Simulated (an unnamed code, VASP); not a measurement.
**Cross-check of Li between VASP and the unnamed code**

Wanted: the spread between two codes on one cell, functional and k mesh. Of the first pair: The structure shown is the start of the unnamed-code relaxation below; VASP solves that cell, so the two are compared at the walk's first step.

Program: the unnamed code. Level of theory: plane waves, with VASP 6.6.1 beside it; PBE. Results are calculated unless marked as measured.

### 1. Starting point

The cell holds 3 atoms: 3 Li. Cell: a = 3.022 Å, b = 3.022 Å, c = 33.671 Å, α = 90.0°, β = 90.0°, γ = 70.5°. Vacuum lies along c. The height across the vacuum is the one that the program set for its solve, not the one typed.

### 2. The unnamed code: relaxation, PBE

The unnamed code runs on its default PAW (the set named soft_2) files.

The two programs are compared at the cell with which this relaxation starts, whose forces are those of its first step.

input.yaml reads:

```yaml
crystal:
  lattice:
    - [1.745, 2.4678, 0.0]
    - [-1.745, 2.4678, 0.0]
    - [0.0, 0.0, 17.93561]
  atoms:
    - { symbol: Li, position: [0.0, 0.0, 0.362408] }
    - { symbol: Li, position: [0.5, 0.5, 0.5] }
    - { symbol: Li, position: [0.0, 0.0, 0.637592] }
  periodic: [true, true, false]
kpoints:
  mp_grid: { grid: [12, 12, 1] }
hamiltonian:
  xc: pbe
scf:
  occupations: { method: gaussian, width: 0.1 }
output:
  forces: true
  stress: true
  eigenvalues: true
  write_density: true
  write_potential: true
  elf: true
  volumetric_format: npy
relax:
  adjacent_minimum: "off"
  f_tol: 0.005
  max_steps: 80
  cell: { stress_2d_tol: 0.02 }
```

On the command line:

```sh
dft run input.yaml --threads 8 --pin off --max-ram 14336MiB --backend cpu --events-out ev --progress --plain --runs-dir out
```

Numbers of over 12 decimals in the logs are rounded to 6 here.

Output:

```text
Warning: crystal.periodic: the lattice vector that does not repeat stood 0.000° off the slab's normal, 17.936 Å along it as the deck builds it. The run solves the slab on a vector along the normal, 33.671 Å long, with every atom where it was (on the deck's vector they left 13.00 Å outside them, and the widest stretch free of ions among them is 2.47 Å). A fractional position that the run reports is one of the run's ce [...]
crystal.periodic: the lattice vector that does not repeat stood 0.000° off the slab's normal, 17.936 Å along it as the deck builds it. The run solves the slab on a vector along the normal, 33.671 Å long, with every atom where it was (on the deck's vector they left 13.00 Å outside them, and the widest stretch free of ions among them is 2.47 Å). A fractional position that the run reports is one of the run's cell, which [...]
Engine: dft, x86_64-unknown-linux-gnu
Pseudopotentials: kind: paw
Pseudopotential: Li, paw, valence charge 3, recommended cutoff 420 eV (normal), Li.paw
Functional definition: PBE
  parameter kappa = 0.804
  parameter beta = 0.066725
  exchange = pbe_x(kappa = kappa, mu = beta*pi^2/3)
  correlation = pbe_c(beta = beta)
Crystal: 3 atoms, lattice volume = 289.997 Å³
Basis set: ecut = 420 eV, 5597 PW (Γ), exchange–correlation on 48×48×480 points (8 copies of the dense FFT grid, shifted against one another)
Bands: 9, of which v1, the nominal top of the filled ones, is band 5 counted from 1 (4 counted from 0)
Symmetry: 8 space group operations
Space group: Cmmm (ITA 65), of the structure as read, at distance tolerance 6.6e-5 Å
k-points: 43 of 144
Non-local potential: Li, projectors of the file, l = 0: 3, l = 1: 2, l = 2: 1
PAW form: soft (Blöchl's): semilocal exchange-correlation on the pseudo side does not see the compensation charge
PAW one-centre angular grid: Li, 110 points (default); XC on 64 Gauss nodes
Initial density: superposition of atomic densities (neutral atoms: chi_scale 0, normalization atom), corrected by the library's trained network
Initial wavefunctions: pseudopotential atomic-orbital guess
Functional: x = pbe(κ = 0.804, μ = 0.219515), c = pbe(β = 0.066725)
SCF iter   1: F=—  HF=-613.521336 eV  |F-HF|=—  |Δ(HF+E_count)|=         —  Δρ=3.77e-4  dr2=1.91e-3  ethr=1.77e-3  ⟨swp⟩=8.1  Hψ=3620  notcnv=0
preconditioner: auto → LDOS  [metal: Δε(μ)=0.040 eV  Ē_g=3.977 eV  σ=0.100 eV  W_gap=0.22  n_scr=16 (ndim 8)  ℏωp=3.8 eV  f_vac=0.687  D(μ)=1.89/eV (n_scr^D=10)  β→1.0]
SCF iter   2: F=—  HF=-613.521041 eV  |F-HF|=—  |Δ(HF+E_count)|=   2.95e-4  Δρ=1.37e-4  dr2=2.44e-4  ethr=2.12e-5  ⟨swp⟩=1.8  Hψ=848  notcnv=0
SCF iter   3: F=—  HF=-613.521091 eV  |F-HF|=—  |Δ(HF+E_count)|=   5.04e-5  Δρ=4.40e-5  dr2=3.00e-5  ethr=2.72e-6  ⟨swp⟩=1.7  Hψ=419  notcnv=0
SCF iter   4: F=—  HF=-613.521104 eV  |F-HF|=—  |Δ(HF+E_count)|=   1.22e-5  Δρ=1.10e-5  dr2=7.91e-7  ethr=3.34e-7  ⟨swp⟩=1.8  Hψ=436  notcnv=0
[...]
Crystal: 3 atoms, lattice volume = 279.127 Å³
Basis set: ecut = 420 eV, 5401 PW (Γ), exchange–correlation on 48×48×480 points (8 copies of the dense FFT grid, shifted against one another)
iter 1 solved again at ethr=1.93e-4 eV; its pass at ethr=3.10e-3 eV (dr2=1.74e-2 eV) is discarded
SCF iter   1: F=—  HF=-613.554564 eV  |F-HF|=—  |Δ(HF+E_count)|=         —  Δρ=7.18e-4  dr2=1.90e-2  ethr=1.93e-4  ⟨swp⟩=1.0  Hψ=3671  notcnv=0
preconditioner: auto → LDOS  [insulator: Δε(μ)=0.112 eV  Ē_g=4.084 eV  σ=0.100 eV  W_gap=0.56  n_scr=16 (ndim 8)  ℏωp=3.8 eV  f_vac=0.688  D(μ)=1.33/eV (n_scr^D=8)  ε∞_Penn≈1.9  β→1.0]
SCF iter   2: F=—  HF=-613.551979 eV  |F-HF|=—  |Δ(HF+E_count)|=   2.58e-3  Δρ=2.60e-4  dr2=8.55e-4  ethr=1.93e-4  ⟨swp⟩=1.4  Hψ=425  notcnv=0
SCF iter   3: F=—  HF=-613.552102 eV  |F-HF|=—  |Δ(HF+E_count)|=   1.23e-4  Δρ=5.44e-5  dr2=3.22e-5  ethr=9.49e-6  ⟨swp⟩=1.8  Hψ=460  notcnv=0
SCF iter   4: F=—  HF=-613.552103 eV  |F-HF|=—  |Δ(HF+E_count)|=   5.62e-7  Δρ=9.73e-6  dr2=5.38e-7  ethr=3.57e-7  ⟨swp⟩=1.7  Hψ=433  notcnv=0
SCF iter   5: F=-613.552103 eV  HF=-613.552103 eV  |F-HF|=1.73e-8  |Δ(HF+E_count)|=   2.89e-7  Δρ=1.59e-6  dr2=1.66e-8  ethr=2.22e-9  ⟨swp⟩=12.3  Hψ=2921  notcnv=0
SCF 5 converged in 5 iterations: F = -613.552103 eV  dr2 = 1.66e-8
relax step   5: F+E_penalty+E_count = -613.55210333 eV  Δ(F+E_penalty+E_count) = -2.747e-3 eV  max|allowed force component| = 3.947e-3 eV/Å  Δτ_max = 0.0501 Å  P = +0.182 N/m  Ω = 279.127 Å³  energy of the carried Pulay correction = +1.508e-5 eV  fix = [c, alpha, beta]  reactions: c +0.000 N/m  (5 SCF iters, dr2 threshold 2.00e-7 eV, accepted)
[...]
relax step   6: F+E_penalty+E_count = -613.55289649 eV  Δ(F+E_penalty+E_count) = -7.932e-4 eV  max|allowed force component| = 6.279e-3 eV/Å  Δτ_max = 0.0118 Å  P = -0.023 N/m  Ω = 282.743 Å³  energy of the carried Pulay correction = +1.000e-5 eV  fix = [c, alpha, beta]  reactions: c -0.000 N/m  (4 SCF iters, dr2 threshold 9.12e-8 eV, accepted)
[...]
relax step   7: F+E_penalty+E_count = -613.55296331 eV  Δ(F+E_penalty+E_count) = -6.682e-5 eV  max|allowed force component| = 3.396e-4 eV/Å  Δτ_max = 0.0070 Å  P = -0.005 N/m  Ω = 282.359 Å³  energy of the carried Pulay correction = +1.054e-5 eV  fix = [c, alpha, beta]  reactions: c -0.000 N/m  (5 SCF iters, dr2 threshold 2.46e-9 eV, accepted)
[...]
relax step   8: F+E_penalty+E_count = -613.55294137 eV  Δ(F+E_penalty+E_count) = +2.194e-5 eV  max|allowed force component| = 3.429e-4 eV/Å  Δτ_max = 0.0000 Å  P = -0.005 N/m  Ω = 282.359 Å³  fix = [c, alpha, beta]  reactions: c -0.000 N/m  stress off target by 1.24e-2 N/m on what of the cell is left free  SCF on the basis re-selected at this cell (its energy is not comparable with the rows above)  (7 SCF iters)
basis re-selected at this cell: Δ(F+E_penalty+E_count) = +2.194e-5 eV, ΔP = +0.000 N/m vs the last step (what re-selecting the basis moved, of the pressure what is left beyond the Pulay correction that the steps carried, after the strain that the cell walked since its last selection, with what the two solves' SCF thresholds leave and, on support functions, any second-order correction that the steps lacked; it is no m [...]
SCF converged after 7 iterations
Free energy (F): -613.552941 eV
Harris-Foulkes:  -613.552941 eV  (|F-HF|=3.18e-12)
Internal energy: -613.546602 eV  (E = F + TS)
E sigma→0 (E₀):  -613.549772 eV
Entropy (-TS):   -0.006339 eV (-2.113 meV/atom)
Fermi energy:    -3.345321 eV
--- Per-component energies (eV) ---
  E_band       = -314.204291
  E_kinetic    = 63.071251
  E_local      = -5762.096096  (includes V_loc(G=0)·N_el)
  E_nonlocal   = -99.753629
  E_hartree    = 2780.267215
  E_xc         = -29.617327
  E_vxc        = -38.103758  (∫ρ·V_xc dr)
  E_paw        = -63.008803  (= ΣΔE_a)
  E_vpaw       = -37.856532  (= ΣTr[D̂ρ^β])
  E_aug_tail   = 0.000045  (compensation charges beyond the density's cutoff)
  E_ewald      = 2497.590742
  E_smearing   = -0.006339  (= −TS)
  E_closure    = 0.000000  (closes the sum)
  Σ components = -613.552941   (vs F -613.552941, Δ=0.00e0)
--- Forces (eV/Å), atoms counted from 1 ---
  atom   1  Li     0.00000000     0.00000000    -0.00034290
  atom   2  Li     0.00000000     0.00000000     0.00000000
  atom   3  Li     0.00000000    -0.00000000     0.00034290
  max |Σ_I F_I| component: 5.42e-20 eV/Å
--- 2D stress c σ (N/m, compression-positive) ---
        0.002980       0.000000      -0.000000
        0.000000      -0.012393      -0.000000
       -0.000000      -0.000000      -0.000000
  P = ½ c Tr σ = -0.0047 N/m
--- Band table (eV; the first three rows and the last of 43) ---
  k-point 0: bands = ["-50.2208", "-50.2206", "-49.7788", "-6.6005", "-5.5692", "-3.9479", "-2.9562", "-0.4285", "-0.1890"]
  k-point 1: bands = ["-50.2202", "-50.2200", "-49.7782", "-6.4987", "-5.4660", "-3.8344", "-2.8206", "-0.3077", "-0.0538"]
  k-point 2: bands = ["-50.2185", "-50.2183", "-49.7766", "-6.1933", "-5.1581", "-3.5000", "-2.4143", "0.0424", "0.3512"]
  k-point 42: bands = ["-50.2082", "-50.2081", "-49.7662", "-3.2350", "-2.0334", "-0.5297", "0.0691", "0.2182", "1.5555"]
--- Relaxed structure (7 steps of the walk, 7 accepted, 1 SCFs on fresh bases) ---
  F+E_penalty+E_count = -613.55294137 eV   max|allowed force component| = 3.429e-4 eV/Å   (the final SCF, on the basis selected at the relaxed cell)
  cell:  # Å, volume = 282.3590 Å³
    - [1.633651, 2.566574, 0]
    - [-1.633651, 2.566574, 0]
    - [0, 0, 33.671186]
  atoms:
    - { symbol: Li, position: [0, 0, 0.196256] }
    - { symbol: Li, position: [0.5, 0.5, 0.266335] }
    - { symbol: Li, position: [0, 0, 0.336414] }
```

Wall time 8.7 s (8 threads of Intel Xeon Platinum 8488C (Sapphire Rapids), shared host); peak memory 0.75 GiB.

Reading the cycles: dr2 is the Hartree energy of the density residual (eV), the measure of convergence; HF is the Harris–Foulkes estimate of the energy, which meets the free energy F at convergence.

### 3. VASP: single point, PBE, start cell, pair 1

The same cell, functional, mesh and smearing now go to VASP, with its own data sets.

Lines of VASP's logs that name or quote its potential files are left out.

INCAR reads:

```
SYSTEM = Li
PREC = Accurate
ENCUT = 650
EDIFF = 1E-06
NELM = 120
ISMEAR = 0
SIGMA = 0.1
LREAL = .FALSE.
ALGO = Normal
GGA = PE
NBANDS = 10
LORBIT = 11
LWAVE = .FALSE.
LCHARG = .FALSE.
ISIF = 2
LDIPOL = .TRUE.
IDIPOL = 3
DIPOL = 0.5 0.5 0.266
LVHAR = .TRUE.
LASPH = .TRUE.
GGA_COMPAT = .FALSE.
NELMDL = -8
KPAR = 2
```

POSCAR reads:

```
Li
1.0
    1.7450000000      2.4678000000      0.0000000000
   -1.7450000000      2.4678000000      0.0000000000
    0.0000000000      0.0000000000     33.6711860000
Li
3
Direct
    0.0000000000      0.0000000000      0.1930436605
    0.5000000000      0.5000000000      0.2663346934
    0.0000000000      0.0000000000      0.3396257263
```

KPOINTS reads:

```
Automatic mesh
0
Gamma
12 12 1
0 0 0
```

PAW data sets: Li_sv (PBE family, release 64).

On the command line:

```sh
mpirun -np 2 vasp_std
```

Output:

```text
[banner, memory and clock lines left out]
running    2 mpi-ranks, on    1 nodes
 distrk:  each k-point on    1 cores,    2 groups
 distr:  one band on    1 cores,    1 groups

 POSCAR found type information on POSCAR Li
 POSCAR found :  1 types and       3 ions
 LDA part: xc-table for (Slater+PW92), standard interpolation
 POSCAR, INCAR and KPOINTS ok, starting setup
 FFT: planning ... GRIDC
 FFT: planning ... GRID_SOFT
 FFT: planning ... GRID
 WAVECAR not read
 entering main loop
       N       E                     dE             d eps       ncg     rms          rms(c)
DAV:   1     0.233627705935E+02    0.23363E+02   -0.51346E+03   884   0.709E+02
DAV:   2     0.272508800386E+01   -0.20638E+02   -0.19703E+02  1274   0.125E+02
DAV:   3    -0.460687812006E+01   -0.73320E+01   -0.72812E+01  1648   0.512E+01
DAV:   4    -0.568599630097E+01   -0.10791E+01   -0.10763E+01  1292   0.283E+01
DAV:   5    -0.581960456226E+01   -0.13361E+00   -0.13352E+00  1428   0.776E+00
DAV:   6    -0.582277868116E+01   -0.31741E-02   -0.31740E-02  1292   0.141E+00
DAV:   7    -0.582284829777E+01   -0.69617E-04   -0.69615E-04  1444   0.197E-01
DAV:   8    -0.582285015322E+01   -0.18554E-05   -0.18555E-05  1384   0.306E-02    0.151E+00
DAV:   9    -0.527364964199E+01    0.54920E+00   -0.15539E+00  1002   0.219E+00    0.612E-01
DAV:  10    -0.520050545174E+01    0.73144E-01   -0.18351E-01  1272   0.102E+00    0.392E-01
DAV:  11    -0.517893924443E+01    0.21566E-01   -0.55125E-02  1272   0.533E-01    0.133E-01
DAV:  12    -0.517186011443E+01    0.70791E-02   -0.26036E-02  1272   0.359E-01    0.105E-01
DAV:  13    -0.517322838140E+01   -0.13683E-02   -0.45245E-03  1210   0.178E-01    0.675E-02
DAV:  14    -0.517334997961E+01   -0.12160E-03   -0.14584E-03  1298   0.953E-02    0.338E-02
[...]
DAV:  18    -0.517530141897E+01   -0.76174E-04   -0.15794E-05  1294   0.113E-02    0.404E-03
DAV:  19    -0.517534197237E+01   -0.40553E-04   -0.19598E-05  1160   0.941E-03    0.915E-04
DAV:  20    -0.517535020089E+01   -0.82285E-05   -0.54902E-07  1358   0.214E-03    0.777E-04
DAV:  21    -0.517535856664E+01   -0.83658E-05   -0.20412E-06  1114   0.280E-03    0.523E-04
DAV:  22    -0.517536134518E+01   -0.27785E-05   -0.22871E-07  1098   0.114E-03    0.129E-04
DAV:  23    -0.517536246158E+01   -0.11164E-05   -0.57303E-08  1046   0.565E-04    0.204E-04
DAV:  24    -0.517536357739E+01   -0.11158E-05   -0.30905E-08   866   0.531E-04    0.114E-04
DAV:  25    -0.517536364046E+01   -0.63073E-07   -0.26511E-09   884   0.215E-04
   1 F= -.51753636E+01 E0= -.51706006E+01  d E =-.952614E-02
```

Parts of OUTCAR (step 3):

```text
ion  position               nearest neighbor table
   1  0.000  0.000  0.193-
   2  0.500  0.500  0.266-
   3  0.000  0.000  0.340-

  LATTYP: Found a base centered orthorhombic cell.
 ALAT       =     3.4900000000
 B/A-ratio  =     1.4142120344
 C/A-ratio  =     9.6479042980

 Subroutine GETGRP returns: Found  8 space group operations
 (whereof  4 operations were pure point group operations)

The static configuration has the point symmetry C_2v.
 The point group associated with its full space group is D_2h.

 Found     43 irreducible k-points:

   k-points           NKPTS =     43   k-points in BZ     NKDIM =     43   number of bands    NBANDS=     10

   dimension x,y,z NGX =    28 NGY =   28 NGZ =  280
   dimension x,y,z NGXF=    56 NGYF=   56 NGZF=  560

   ENCUT  =  650.0 eV  47.77 Ry    6.91 a.u.   6.28  6.28 70.00*2*pi/ulx,y,z

   NELECT =       9.0000    total number of electrons

 k-points in reciprocal lattice and weights: Automatic mesh
   0.00000000  0.00000000  0.00000000       0.007
   0.08333333 -0.00000000  0.00000000       0.028
   0.16666667  0.00000000  0.00000000       0.028
   0.25000000  0.00000000  0.00000000       0.028
   0.33333333  0.00000000  0.00000000       0.028
   0.41666667 -0.00000000  0.00000000       0.028
   0.50000000  0.00000000  0.00000000       0.014
   0.08333333  0.08333333  0.00000000       0.014
   0.16666667  0.08333333  0.00000000       0.028
[...]
-0.41666667  0.41666667  0.00000000       0.014
   0.50000000  0.50000000  0.00000000       0.007

 dipolmoment           0.000000      0.000000      0.000003 electrons x Angstroem

 average (electrostatic) potential at core
       1 -68.5353       2 -68.1273       3 -68.5353

 E-fermi :  -2.4015

 k-point     1 :       0.0000    0.0000    0.0000
  band No.  band energies     occupation
    ...
      2     -49.4359      2.00000
      3     -49.0327      2.00000
      4      -5.6326      2.00000
      5      -4.6534      2.00000
      6      -3.0652      2.00000
      7      -2.0997      0.00002
      8       0.4441      0.00000
      9       0.7102      0.00000
     10       0.9897      0.00000

 k-point     2 :       0.0833   -0.0000    0.0000
  band No.  band energies     occupation
    ...
      2     -49.4354      2.00000
      3     -49.0321      2.00000
      4      -5.5355      2.00000
      5      -4.5552      2.00000
      6      -2.9595      2.00000
      7      -1.9729      0.00000
      8       0.5548      0.00000
      9       0.8365      0.00000
     10       1.1152      0.00000

 k-point     3 :       0.1667    0.0000    0.0000
  band No.  band energies     occupation
    ...
      2     -49.4340      2.00000
      3     -49.0307      2.00000
      4      -5.2444      2.00000
      5      -4.2627      2.00000
      6      -2.6484      1.99952
      7      -1.5927      0.00000
      8       0.8723      0.00000
      9       1.2145      0.00000
     10       1.4898      0.00000

  Total       -0.4990508      0.0222015     -0.5933775      0.0000000      0.0000000      0.0000000
  in kB       -2.7571574      0.1226590     -3.2782939      0.0000000      0.0000000      0.0000000
  external PRESSURE =      -1.9709308 kB  Pullay stress =       0.0000000 kB

  energy-cutoff  :      650.00
  volume of cell :      290.00
      direct lattice vectors                 reciprocal lattice vectors
     1.745000000  2.467800000  0.000000000     0.286532951  0.202609612  0.000000000
    -1.745000000  2.467800000  0.000000000    -0.286532951  0.202609612  0.000000000
     0.000000000  0.000000000 33.671186000     0.000000000  0.000000000  0.029698984

 POSITION                                       TOTAL-FORCE (eV/Angst)
 -----------------------------------------------------------------------------------
      0.00000      0.00000      6.50001         0.000000      0.000000      0.103975
      0.00000      2.46780      8.96780         0.000000     -0.000000      0.000000
      0.00000      0.00000     11.43560         0.000000     -0.000000     -0.103975
 -----------------------------------------------------------------------------------
    total drift:                               -0.000000      0.000000     -0.000019

  FREE ENERGIE OF THE ION-ELECTRON SYSTEM (eV)
  ---------------------------------------------------
  free  energy   TOTEN  =        -5.1753636405 eV

  energy  without entropy=       -5.1658375043  energy(sigma->0) =       -5.17060057

 vacuum level on the upper side and lower side of the slab         0.930         0.930

 total charge
# of ion       s       p       d       tot
------------------------------------------
    1        2.033   0.032   0.000   2.065
    2        2.030   0.039   0.000   2.069
    3        2.033   0.032   0.000   2.065
--------------------------------------------------
tot          6.096   0.103   0.000   6.199

[... 3 further parts left out ...]
```

The run ends at a pressure of -0.20 GPa, with forces up to 0.10 eV/Å.

### 4. Comparison

Known differences besides the potentials themselves: the unnamed code cuts the interaction across the vacuum, VASP repeats the sheet with a dipole correction (LDIPOL); the cutoff is 420 eV in the unnamed code and 650 eV in VASP. Total energies have different zeros and are not compared.

Forces (eV/Å; atoms numbered as in POSCAR):

```
atom       unnamed x, y, z          VASP x, y, z
 Li1   0.000, 0.000, 0.106   0.000, 0.000, 0.104
 Li2   0.000, 0.000, 0.000   0.000, 0.000, 0.000
 Li3  0.000, 0.000, -0.106  0.000, 0.000, -0.104
```

The forces differ by 0.8 meV/Å r.m.s., which is 1.6 % of the r.m.s. force of 0.049 eV/Å (both taken over all components). Where the cell holds vacuum, a pressure given here is an average over it and none of the material.

### 5. The unnamed code: relaxation, PBE

This run makes the geometry at which the two programs are then compared.

The structure compared here is the end of the unnamed-code relaxation.

This is the run of step 2 again, met here at its other cell.

(Continued in part 2 of 2.)

[Lines on the potential files, build, host, timing and source positions are cut from VASP's logs without a mark.]

[Logs are printed without paths, hosts, clocks, repeated set-up lines and the standing remarks that a program may print on its own settings, such as how far it seeks lower states.]

[Hosts, paths, dates, database ids (printed as entryN), source tags and the programs' standing remarks are cut or masked in the printed files.]

[VASP runs that did not converge can be left out without a line of their own.]
